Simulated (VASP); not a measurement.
Runs of VASP 6.6.1 on C4SH4. The cell holds a molecule in a box, 9 atoms: a = 14.657 Å, b = 15.157 Å, c = 15.657 Å, α = 90.00°, β = 90.00°, γ = 90.00°. 

```tsv
task	level	potentials or basis	cell	atoms held fixed (from 0)	gap on the mesh (eV)	largest force (eV/Å)
single point	LDA	VASP PAW LDA potentials, release 64 (C, S, H)	as given	-	4.49	(a)
single point	RPBE+D3(BJ)	VASP PAW PBE potentials, release 64 (C, S, H)	as given	-	4.49	0.27
single point	RPBE	VASP PAW PBE potentials, release 64 (C, S, H)	as given	-	4.49	0.32
relaxation of the atoms	PBE+D3(BJ)	VASP PAW PBE potentials, release 64 (C, S, H)	atoms relaxed	[0]	4.49	-
single point	PBE+D3	VASP PAW PBE potentials, release 64 (C, S, H)	as given	-	4.49	0.06
single point	PBE	VASP PAW PBE potentials, release 64 (C, S, H)	as given	-	4.49	0.05
single point	rev-vdW-DF2	VASP PAW PBE potentials, release 64 (C, S, H)	as given	-	4.47	0.11
single point	optB86b-vdW	VASP PAW PBE potentials, release 64 (C, S, H)	as given	-	4.47	(b)
```

Alike in all rows: no spin polarisation; k mesh 1 × 1 × 1; cutoff (eV) 400; smearing gaussian 0.01 eV.

Question: Fill in the values left out.

Answer: (a) 0.71; (b) 0.09.

Caveats: the PAW data sets were made with another functional, which shifts forces and pressure a little (some runs).

Timing: 8 timed runs behind this (inputs of 9 atoms) took 50 s to 13 min of wall time each (median 74 s), on 4 MPI ranks of Intel Xeon Platinum 8559C (Emerald Rapids). Among them: LDA single point, 50 s; RPBE single point, 58 s; PBE+D3(BJ) relaxation, 7 min; rev-vdW-DF2 single point, 13 min. This isn't a like-for-like benchmark. The hosts were shared, so the times are rough.
